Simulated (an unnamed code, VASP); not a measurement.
**Zn2SeS in two plane-wave programs**

Aim: how closely do two programs agree when they are given the same cell, functional and k mesh? Of the first pair: The structure shown is the start of the unnamed-code relaxation below; VASP solves that cell, so the two are compared at the walk's first step.

Program: the unnamed code. Level of theory: plane waves, with VASP 6.6.1 beside it; LDA. Results are calculated unless marked as measured.

**1. The structure**

The cell holds 16 atoms: 8 Zn, 4 S and 4 Se. Its edges and angles: a = 3.914 Å, b = 3.914 Å, c = 22.143 Å, α = 90.0°, β = 90.0°, γ = 90.0°. It derives from ZnS and ZnSe. As first built, before any earlier steps moved the atoms or strained the cell (in the runner's words): kind superlattice; a ZnS; b ZnSe; planes_each 8; in_plane_lattice_ang 5.5358; series ['offset ZnS ZnSe', 5.5358, 'in-plane lattice (Å)']. The structure's axis is c.

**2. The unnamed code: relaxation, LDA**

The unnamed code runs on its default PAW (the set named soft_2) files.

The two programs are compared at the cell with which this relaxation starts, whose forces are those of its first step.

File input.yaml:

```yaml
crystal:
  lattice:
    - [3.9144017193, 0.0, 0.0]
    - [0.0, 3.9144017193, 0.0]
    - [0.0, 0.0, 22.1432]
  atoms:
    - { symbol: Zn, position: [0.0, 0.0, 0.0] }
    - { symbol: S, position: [0.5, 0.0, 0.0593751129] }
    - { symbol: Zn, position: [0.5, 0.5, 0.1187502258] }
    - { symbol: S, position: [0.0, 0.5, 0.1781253387] }
    - { symbol: Zn, position: [0.0, 0.0, 0.2375004516] }
    - { symbol: S, position: [0.5, 0.0, 0.2968755645] }
    - { symbol: Zn, position: [0.5, 0.5, 0.3562506774] }
    - { symbol: S, position: [0.0, 0.5, 0.4156257903] }
    - { symbol: Zn, position: [0.0, 0.0, 0.4750009032] }
    - { symbol: Se, position: [0.5, 0.0, 0.5406257903] }
    - { symbol: Zn, position: [0.5, 0.5, 0.6062506774] }
    - { symbol: Se, position: [0.0, 0.5, 0.6718755645] }
    - { symbol: Zn, position: [0.0, 0.0, 0.7375004516] }
    - { symbol: Se, position: [0.5, 0.0, 0.8031253387] }
    - { symbol: Zn, position: [0.5, 0.5, 0.8687502258] }
    - { symbol: Se, position: [0.0, 0.5, 0.9343751129] }
kpoints:
  mp_grid: { grid: [6, 6, 2] }
scf:
  occupations: { method: fermi_dirac, width: 0.02 }
  n_extra_bands: 16
hamiltonian:
  xc: lda
  pseudopotentials: { kind: paw }
output:
  forces: true
relax:
  f_tol: 0.03
  max_steps: 40
  cell: { fix: [a, b, angles] }
```

Launch:

```
dft run input.yaml --threads 3 --pin off --max-ram 8192MiB --backend cpu --events-out ev --progress --plain --runs-dir out
```

Numbers of over 12 decimals in the logs are rounded to 6 here.

The program printed:

```text
scf.n_extra_bands = 16 over 92 filled bands (N_el = 184.0): the run solves 108 bands
Engine: dft, x86_64-unknown-linux-gnu
Pseudopotentials: kind: paw
Pseudopotential: Zn, paw, valence charge 12, recommended cutoff 420 eV (normal), Zn.paw
Pseudopotential: S, paw, valence charge 6, recommended cutoff 420 eV (normal), S.paw
Pseudopotential: Se, paw, valence charge 16, recommended cutoff 420 eV (normal), Se.paw
Functional definition: SPW92
  exchange = slater_x
  correlation = pw_c
Crystal: 16 atoms, lattice volume = 339.290 Å³
Basis set: ecut = 420 eV, 6691 PW (Γ)
Bands: 108, of which v1, the nominal top of the filled ones, is band 92 counted from 1 (91 counted from 0)
Symmetry: 8 space group operations
Space group: P-4m2 (ITA 115), of the structure as read, at distance tolerance 7.0e-5 Å
k-points: 20 of 72
Non-local potential: Zn, projectors of the file, l = 0: 2, l = 1: 2, l = 2: 3, l = 3: 1
Non-local potential: S, projectors of the file, l = 0: 2, l = 1: 2, l = 2: 2
Non-local potential: Se, projectors of the file, l = 0: 2, l = 1: 2, l = 2: 3, l = 3: 1
PAW form: soft (Blöchl's): semilocal exchange-correlation on the pseudo side does not see the compensation charge
PAW frozen core: Zn, regenerated for the run's functional, and the local potential with it (the file was generated under x = pbe(κ = 0.804, μ = 0.219515), c = pbe(β = 0.066725))
PAW frozen core: S, regenerated for the run's functional, and the local potential with it (the file was generated under x = pbe(κ = 0.804, μ = 0.219515), c = pbe(β = 0.066725))
PAW frozen core: Se, regenerated for the run's functional, and the local potential with it (the file was generated under x = pbe(κ = 0.804, μ = 0.219515), c = pbe(β = 0.066725))
PAW one-centre angular grid: Zn, 590 points (default); XC on 64 Gauss nodes
PAW one-centre angular grid: S, 110 points (default); XC on 64 Gauss nodes
PAW one-centre angular grid: Se, 590 points (default); XC on 64 Gauss nodes
Initial density: superposition of atomic densities (neutral atoms: chi_scale 0, normalization atom), corrected by the library's trained network
Initial wavefunctions: pseudopotential atomic-orbital guess
Functional: x = slater, c = lda
SCF iter   1: F=—  HF=-50992.815227 eV  |F-HF|=—  |Δ(HF+E_count)|=         —  Δρ=6.38e-3  dr2=1.21e-1  ethr=1.77e-3  ⟨swp⟩=6.1  Hψ=8690  notcnv=0  defer=18
preconditioner: auto → Resta (q_TF=auto, 2.464 Å⁻¹)  ε∞=6.4  [insulator: Δε(μ)=1.270 eV  Ē_g=10.379 eV  σ=0.020 eV  W_gap=1.00  n_scr=96 (ndim 8)  ℏωp=24.2 eV  f_vac=0.072  D(μ)=0.00/eV (n_scr^D=0)  ε∞_Penn≈6.4]
SCF iter   2: F=—  HF=-50992.784335 eV  |F-HF|=—  |Δ(HF+E_count)|=   3.09e-2  Δρ=2.87e-3  dr2=2.97e-2  ethr=6.56e-5  ⟨swp⟩=3.0  Hψ=3978  notcnv=0  defer=185
SCF iter   3: F=—  HF=-50992.778917 eV  |F-HF|=—  |Δ(HF+E_count)|=   5.42e-3  Δρ=1.98e-3  dr2=6.73e-3  ethr=1.62e-5  ⟨swp⟩=2.0  Hψ=3425  notcnv=0  defer=185
SCF iter   4: F=—  HF=-50992.775636 eV  |F-HF|=—  |Δ(HF+E_count)|=   3.28e-3  Δρ=4.33e-4  dr2=5.46e-4  ethr=3.66e-6  ⟨swp⟩=2.0  Hψ=3366  notcnv=0  defer=185
SCF iter   5: F=—  HF=-50992.775626 eV  |F-HF|=—  |Δ(HF+E_count)|=   9.40e-6  Δρ=9.40e-5  dr2=4.15e-5  ethr=2.97e-7  ⟨swp⟩=2.4  Hψ=3341  notcnv=0  defer=185
SCF iter   6: F=—  HF=-50992.775766 eV  |F-HF|=—  |Δ(HF+E_count)|=   1.39e-4  Δρ=3.35e-5  dr2=3.86e-6  ethr=2.26e-8  ⟨swp⟩=3.0  Hψ=4066  notcnv=0  defer=185
SCF iter   7: F=—  HF=-50992.775768 eV  |F-HF|=—  |Δ(HF+E_count)|=   2.06e-6  Δρ=3.39e-5  dr2=2.21e-6  ethr=2.10e-9  ⟨swp⟩=2.0  Hψ=3815  notcnv=0  defer=185
SCF iter   8: F=-50992.775766 eV  HF=-50992.775766 eV  |F-HF|=5.51e-8  |Δ(HF+E_count)|=   1.48e-6  Δρ=4.66e-6  dr2=6.20e-8  ethr=5.43e-11  ⟨swp⟩=3.7  Hψ=9315  notcnv=0
SCF 1 converged in 8 iterations: F = -50992.775766 eV  dr2 = 6.20e-8
  greatest PAW one-centre occupation: 1.000 electrons in one spin orbital (limit 2), on the Se atom at site 13 (counted from 0), in its partial waves of l = 2
relax step   1: F+E_penalty+E_count = -50992.77576608 eV  Δ(F+E_penalty+E_count) = +0.000e0 eV  max|allowed force component| = 4.404e-2 eV/Å  Δτ_max = 0.0000 Å  P = -3.935 GPa  Ω = 339.290 Å³  fix = [a, b, alpha, beta, gamma]  reactions: a -3.910, b -3.910 GPa  (8 SCF iters, dr2 threshold 1.00e-7 eV, accepted)
[...]
relax step   3: F+E_penalty+E_count = -50992.96581760 eV  Δ(F+E_penalty+E_count) = -1.705e-2 eV  max|allowed force component| = 1.126e-2 eV/Å  Δτ_max = 0.0356 Å  P = -1.025 GPa  Ω = 324.582 Å³  energy of the carried Pulay correction = +4.119e-3 eV  fix = [a, b, alpha, beta, gamma]  reactions: a -1.563, b -1.563 GPa  (6 SCF iters, dr2 threshold 1.60e-6 eV, accepted)
[...]
relax step   4: F+E_penalty+E_count = -50992.96585358 eV  Δ(F+E_penalty+E_count) = -3.598e-5 eV  max|allowed force component| = 1.176e-3 eV/Å  Δτ_max = 0.0039 Å  P = -1.065 GPa  Ω = 324.764 Å³  energy of the carried Pulay correction = +4.066e-3 eV  fix = [a, b, alpha, beta, gamma]  reactions: a -1.599, b -1.599 GPa  (7 SCF iters, dr2 threshold 6.59e-9 eV, accepted)
[...]
relax step   5: F+E_penalty+E_count = -50992.96204283 eV  Δ(F+E_penalty+E_count) = +3.811e-3 eV  max|allowed force component| = 1.045e-3 eV/Å  Δτ_max = 0.0000 Å  P = -1.066 GPa  Ω = 324.764 Å³  fix = [a, b, alpha, beta, gamma]  reactions: a -1.597, b -1.597 GPa  stress off target by 3.65e-3 GPa on what of the cell is left free  SCF on the basis re-selected at this cell (its energy is not comparable with the rows above)  (8 SCF iters)
basis re-selected at this cell: Δ(F+E_penalty+E_count) = +3.811e-3 eV, ΔP = -0.001 GPa vs the last step (what re-selecting the basis moved, of the pressure what is left beyond the Pulay correction that the steps carried, after the strain that the cell walked since its last selection, with what the two solves' SCF thresholds leave and, on support functions, any second-order correction that the steps lacked; it is no measure of the basis error at this ecutwfc). The dense FFT grid was sized anew with the basis: this SCF ran on 27×27×144 points, the steps before it on 27×27×150, so part of this shift can come from that change (see relax.cell in the input reference). [rest of the remark cut]
SCF converged after 8 iterations
Free energy (F): -50992.962043 eV
Harris-Foulkes:  -50992.962043 eV  (|F-HF|=5.09e-11)
Internal energy: -50992.962043 eV  (E = F + TS)
E sigma→0 (E₀):  -50992.962043 eV
Fermi energy:    7.476855 eV
--- Per-component energies (eV) ---
  E_band       = -1501.710061
  E_kinetic    = 1966.316306
  E_local      = -30218.482906  (includes V_loc(G=0)·N_el)
  E_nonlocal   = 2694.085943
  E_hartree    = 13792.072507
  E_xc         = -1887.572891
  E_vxc        = -1178.354382  (∫ρ·V_xc dr)
  E_paw        = -23631.782772  (= ΣΔE_a)
  E_vpaw       = -2349.415224  (= ΣTr[D̂ρ^β])
  E_aug_tail   = -0.005150  (compensation charges beyond the density's cutoff)
  E_ewald      = -13729.532450
  E_core_change = 21.939370  (= ΣΔE_core)
  E_smearing   = -0.000000  (= −TS)
  E_closure    = -0.000000  (closes the sum)
  Σ components = -50992.962043   (vs F -50992.962043, Δ=0.00e0)
--- Forces (eV/Å), atoms counted from 1 ---
  atom   1  Zn     0.00000000     0.00000000     0.00104512
  atom   2  S     -0.00000000    -0.00000000    -0.00064795
  atom   3  Zn     0.00000000     0.00000000     0.00060406
  atom   4  S     -0.00000000    -0.00000000    -0.00039344
  atom   5  Zn     0.00000000     0.00000000     0.00000000
  atom   6  S     -0.00000000    -0.00000000     0.00039344
  atom   7  Zn     0.00000000     0.00000000    -0.00060406
  atom   8  S     -0.00000000    -0.00000000     0.00064795
  atom   9  Zn     0.00000000     0.00000000    -0.00104512
  atom  10  Se    -0.00000000    -0.00000000     0.00016154
  atom  11  Zn     0.00000000     0.00000000    -0.00046685
  atom  12  Se    -0.00000000    -0.00000000     0.00063984
  atom  13  Zn     0.00000000     0.00000000     0.00000000
  atom  14  Se    -0.00000000    -0.00000000    -0.00063984
  atom  15  Zn     0.00000000     0.00000000     0.00046685
  atom  16  Se    -0.00000000    -0.00000000    -0.00016154
  max |Σ_I F_I| component: 6.94e-16 eV/Å
--- Stress (GPa, compression-positive) ---
       -1.596671       0.000000      -0.000000
        0.000000      -1.596671      -0.000000
       -0.000000      -0.000000      -0.003646
  P = ⅓ Tr σ = -1.0657 GPa (-10.657 kbar)
--- Relaxed structure (4 steps of the walk, 4 accepted, 1 SCFs on fresh bases) ---
  F+E_penalty+E_count = -50992.96204283 eV   max|allowed force component| = 1.045e-3 eV/Å   (the final SCF, on the basis selected at the relaxed cell)
  cell:  # Å, volume = 324.7643 Å³
    - [3.9144017193, 0.0, 0]
    - [0.0, 3.9144017193, 0.0]
    - [0, 0.0, 21.195198]
  atoms:
    - { symbol: Zn, position: [0, 0.0, 0.00174461] }
    - { symbol: S, position: [0.500000, 0.0, 0.060737] }
    - { symbol: Zn, position: [0.500000, 0.500000, 0.119741] }
    - { symbol: S, position: [0, 0.500000, 0.178612] }
    - { symbol: Zn, position: [0, 0.0, 0.237500] }
    - { symbol: S, position: [0.500000, 0.0, 0.296389] }
    - { symbol: Zn, position: [0.500000, 0.500000, 0.355260] }
    - { symbol: S, position: [0, 0.500000, 0.414264] }
    - { symbol: Zn, position: [0, 0.0, 0.473256] }
    - { symbol: Se, position: [0.500000, 0.0, 0.539350] }
    - { symbol: Zn, position: [0.500000, 0.500000, 0.605305] }
    - { symbol: Se, position: [0, 0.500000, 0.671407] }
    - { symbol: Zn, position: [0, 0.0, 0.737500] }
    - { symbol: Se, position: [0.500000, 0.0, 0.803593] }
    - { symbol: Zn, position: [0.500000, 0.500000, 0.869696] }
    - { symbol: Se, position: [0, 0.500000, 0.935651] }
```

It took 2.6 min on 3 threads of Intel Xeon at 2.80GHz (Skylake/Cascade Lake), shared host; peak memory 1.2 GiB.

(Part 1 of 2 ends here.)

[Lines on the potential files, build, host, timing and source positions are cut from VASP's logs without a mark.]

[Logs are printed without paths, hosts, clocks, repeated set-up lines and the standing remarks that a program may print on its own settings, such as how far it seeks lower states.]

[Hosts, paths, dates, database ids (printed as entryN), source tags and the programs' standing remarks are cut or masked in the printed files.]

[VASP runs that did not converge can be left out without a line of their own.]
